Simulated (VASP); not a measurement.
Computed with PBEsol GGA, VASP's PBE PAW potentials (set 64) (plane waves; VASP).

VASP ran on this input.

File POSCAR:
```
PtAs2
1
    5.9455230000     0.0000000000     0.0000000000
    0.0000000000     5.9455230000     0.0000000000
    0.0000000000     0.0000000000     5.9455230000
As Pt
8 4
Direct
  0.6170000000   0.8830000000   0.1170000000
  0.1170000000   0.6170000000   0.8830000000
  0.6170000000   0.6170000000   0.6170000000
  0.3830000000   0.3830000000   0.3830000000
  0.8830000000   0.1170000000   0.6170000000
  0.8830000000   0.3830000000   0.1170000000
  0.1170000000   0.8830000000   0.3830000000
  0.3830000000   0.1170000000   0.8830000000
  0.0000000000   0.5000000000   0.5000000000
  0.5000000000   0.0000000000   0.5000000000
  0.0000000000   0.0000000000   0.0000000000
  0.5000000000   0.5000000000   0.0000000000
```

KPOINTS_OPT:
```
k-points along high-symmetry lines
8
Line-mode
Reciprocal
  0.000000   0.000000   0.000000 ! GAMMA
  0.000000   0.500000   0.000000 ! X

  0.000000   0.500000   0.000000 ! X
  0.500000   0.500000   0.000000 ! M

  0.500000   0.500000   0.000000 ! M
  0.000000   0.000000   0.000000 ! GAMMA

  0.000000   0.000000   0.000000 ! GAMMA
  0.500000   0.500000   0.500000 ! R

  0.500000   0.500000   0.500000 ! R
  0.000000   0.500000   0.000000 ! X

  0.500000   0.500000   0.500000 ! R
  0.500000   0.500000   0.000000 ! M

  0.500000   0.500000   0.000000 ! M
  0.500000   0.000000   0.000000 ! X_1
```

**INCAR**
```
ALGO  =  Normal
EDIFF  =  1E-6
ENCUT  =  300
GGA  =  PS
ISIF  =  2
ISMEAR  =  0
LASPH  =  .TRUE.
LCHARG  =  .FALSE.
LMAXMIX  =  6
LREAL  =  .FALSE.
LWAVE  =  .FALSE.
NELM  =  100
PREC  =  Accurate
SIGMA  =  0.02
SYSTEM  =  PtAs2
```

**KPOINTS**
```
Automatic mesh
0
Gamma
2 2 2
0 0 0
```

POTCAR, in this order: As Pt (PBE.64 set). Program: vasp_std.

At this cut-off the stress carries a Pulay error, which pulls relaxed volumes low. The gap is read over the run's mesh and the band path together, which can still miss a band edge off both. Unless said otherwise, spin-orbit coupling is left out, though it shifts the bands of the heavy elements here.

Task: Predict the energy per atom (σ→0), pressure, band gap (over mesh and band path).

Result: 
```json
{
 "energy per atom (σ→0)": "-6.242 eV/atom",
 "band gap (over mesh and band path)": "0.27 eV",
 "pressure": "2.36 GPa"
}
```

The structure is a typed PtAs2 crystal. The cell was not relaxed at this level. The k-mesh is coarse (spacing up to 0.53 per Å, 2π included), so the numbers may not be converged in it. The run is one of a series of settings (KPOINTS 2×2×2 Γ-centred mesh against the base run), some of them coarse on purpose.
